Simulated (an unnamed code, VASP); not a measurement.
# Si in VASP and in the unnamed code

```
Si
1.0
     3.84753    0.00000    0.00000
    -1.92376    3.33205    0.00000
     0.00000    0.00000   18.44160
Si
4
Direct
  0.33333 0.66667 0.26954
  0.66667 0.33333 0.24401
  0.55556 0.44444 0.51306
  0.22222 0.77778 0.48753
```

Alike in both runs: task single point; functional PBE; dispersion D3(BJ); k mesh 9 × 9 × 1; occupations gaussian, width 0.1 eV; no spin polarisation.

```csv
,VASP,unnamed code
version,VASP 6.6.1,unnamed code
potentials or method,"VASP PAW PBE potentials, release 64 (Si), cutoff 520 eV","scalar-relativistic, plane waves, PAW"
valence electrons in the cell,16,16
```

The unnamed code gave:

| Item | Value |
| --- | --- |
| gap on the k mesh at the Fermi level (eV) | 0.38 |
| least direct gap on the mesh (eV) | 0.38 |
| rms of the force components (eV/Å) | 0.065 |

**Question.** Estimate VASP's values.

**Answer.** gap on the k mesh at the Fermi level (eV): 0.38; least direct gap on the mesh (eV): 0.38; rms of the force components (eV/Å): 0.063.

Atom by atom the forces differ by 0.003 eV/Å (rms over components).

Time and hardware:

- unnamed code: 17 s of wall time on 1 thread of an Arm Neoverse N1, started by `dft run input.yaml --threads 1 --pin off --max-ram 3072MiB --backend cpu --events-out ev --progress --plain --runs-dir out`.

Each run was timed once on a host shared with other jobs, which can slow it. A time includes anything else that the run computed. The unnamed code was a development build. These times show the scale of the cost.
